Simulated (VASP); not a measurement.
```
CELL_PARAMETERS angstrom
      0.00000     2.21340     2.21340
      2.21340     0.00000     2.21340
      2.21340     2.21340     0.00000
ATOMIC_POSITIONS crystal
  Be 0.25000 0.25000 0.25000
  Be 0.75000 0.75000 0.75000
  C  0.00000 0.00000 0.00000
```

The base run (VASP): PBE GGA, plane waves, VASP's PBE PAW potentials (set 64). Run with 520 eV cut-off, 8×8×8 Γ-centred mesh, Gaussian smearing of 0.050 eV, potentials Be C.

The base run took about 3 core-seconds. The timings are rough (shared machines, no repeats); factors under 2 mean little.

Pressures at a finite cut-off hold a Pulay part. The run at 800 eV with the base run's potentials tests it for the base run's 520 eV.

```tsv
setting	cost over the base run	electronic steps	bands	pressure (GPa)
POTCAR Be C_s (PBE.64 set)	within a factor of 2	11	8	-11.87
POTCAR Be_sv C (PBE.64 set)	within a factor of 2	12	10	-11.71
base run	reference	12	8	-11.75
ENCUT = 800, POTCAR Be C_h (PBE.64 set)	within a factor of 2	12	8	-12.35
ENCUT = 800	about 2 times	12	8	(withheld)
```

Complete the blank.

- ENCUT = 800, pressure (GPa): -11.88

Left out are runs that failed, have no time on record or changed the cell.

The compound is Be2C in the antifluorite structure. The cell was not relaxed at this level.
